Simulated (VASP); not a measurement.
Given:

```
Ti
1.0
    1.44487    -2.50259     0.00000
    1.44487     2.50259     0.00000
    0.00000     0.00000     4.58500
Ti
2
Direct
  0.33333   0.66667   0.25000
  0.66667   0.33333   0.75000
```

Level of theory: PBEsol GGA, VASP's PBE PAW potentials (set 64) (plane waves; VASP). Settings: 480 eV cut-off, 18×18×10 Γ-centred mesh, first-order Methfessel-Paxton smearing of 0.10 eV, potentials Ti_sv.

Each row applies one change to this cell, which was relaxed at other settings and keeps the small stress of the first row; at a fixed cut-off the stress holds a Pulay part, so it need not integrate to ΔE exactly. Stress is in GPa, positive when the cell is compressed.

```json
[
 {"change": "none", "ΔE (meV/atom)": "0.0", "σxx": "0.67", "σyy": "0.67", "σzz": "0.43", "largest shear component, with its sign (GPa)": "0.00", "largest force (eV/Å)": "0.000"},
 {"change": "uniaxial strain of +0.5 % along x with the ions relaxed", "ΔE (meV/atom)": "-0.2", "σxx": "-0.27", "σyy": "0.22", "σzz": "0.02", "largest shear component, with its sign (GPa)": "0.00", "largest force (eV/Å)": "0.000"},
 {"change": "uniaxial strain of -0.5 % along x with the ions relaxed", "ΔE (meV/atom)": "0.7", "σxx": "1.64", "σyy": "1.11", "σzz": "0.82", "largest shear component, with its sign (GPa)": "0.00", "largest force (eV/Å)": "0.000"},
 {"change": "uniaxial strain of +1.0 % along x with the ions relaxed", "ΔE (meV/atom)": "0.1", "σxx": "-1.17", "σyy": "-0.21", "σzz": "-0.39", "largest shear component, with its sign (GPa)": "0.00", "largest force (eV/Å)": "0.000"},
 {"change": "uniaxial strain of -1.0 % along x with the ions relaxed", "ΔE (meV/atom)": "2.0", "σxx": "2.65", "σyy": "1.56", "σzz": "1.23", "largest shear component, with its sign (GPa)": "0.00", "largest force (eV/Å)": "0.000"},
 {"change": "uniaxial strain of +1.5 % along x with the ions relaxed", "ΔE (meV/atom)": "0.8", "σxx": "-2.02", "σyy": "-0.65", "σzz": "-0.80", "largest shear component, with its sign (GPa)": "0.00", "largest force (eV/Å)": "0.000"}
]
```

Failed runs are left out, and for metals the shear rows, which the mesh's noise covers.

The compound is Ti in the hcp structure.
